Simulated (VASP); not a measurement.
A convergence study with VASP on CrAs (space group P6_3/mmc): one setting is varied, all else stays as given below, so the limit is that of these other settings.

```
CELL_PARAMETERS angstrom
      3.60838     0.00000     0.00000
     -1.80419     3.12495     0.00000
      0.00000     0.00000     5.93228
ATOMIC_POSITIONS crystal
  Cr 0.00000 0.00000 0.00000
  Cr 0.00000 0.00000 0.50000
  As 0.33333 0.66667 0.25000
  As 0.66667 0.33333 0.75000
```

Level of theory: PBEsol GGA, VASP's PBE PAW potentials (set 64) (plane waves; VASP). The tightest run used: 550 eV cut-off, 19×19×10 Γ-centred mesh, first-order Methfessel-Paxton smearing of 0.10 eV, potentials Cr_pv As.

The moment is the net moment of the cell. Other spin orders were not tried in this run.

| setting | E (eV/atom) | pressure (GPa) | moment (μB) | irreducible k-points |
|---|---|---|---|---|
| 1×1×1 mesh | -4.7164 | 0.01 | 3.645 | 1 |
| 2×2×1 mesh | -7.6903 | -9.35 | 5.500 | 2 |
| 3×3×2 mesh | -7.7436 | -6.02 | 5.556 | 6 |
| 4×4×2 mesh | -7.7829 | -6.39 | 5.564 | 8 |
| 5×5×3 mesh | -7.7823 | -7.11 | 5.395 | 10 |
| 6×6×3 mesh | -7.7739 | -7.43 | 5.320 | 14 |
| 7×7×4 mesh | -7.7720 | -6.68 | 5.436 | 24 |
| 8×8×4 mesh | -7.7721 | -6.99 | 5.375 | 30 |
| 9×9×5 mesh | -7.7721 | -8.20 | 5.134 | 36 |

These are the cheaper rows. Estimate the results at 19×19×10 mesh, and how far the last row shown lies from them.

| quantity | tightest run | last row shown is off by |
|---|---|---|
| E (eV/atom) | -7.7736 | 0.0015 |
| pressure (GPa) | -7.73 | -0.46 |
| moment (μB) | 5.231 | -0.097 |

Left out are rungs that failed or repeat a setting and relaxations that didn't move; long series are thinned to 24 rows.

The structure comes from a computed database's CrAs entry (P6_3/mmc); how it stands against other phases isn't given here. The cell was not relaxed at this level.
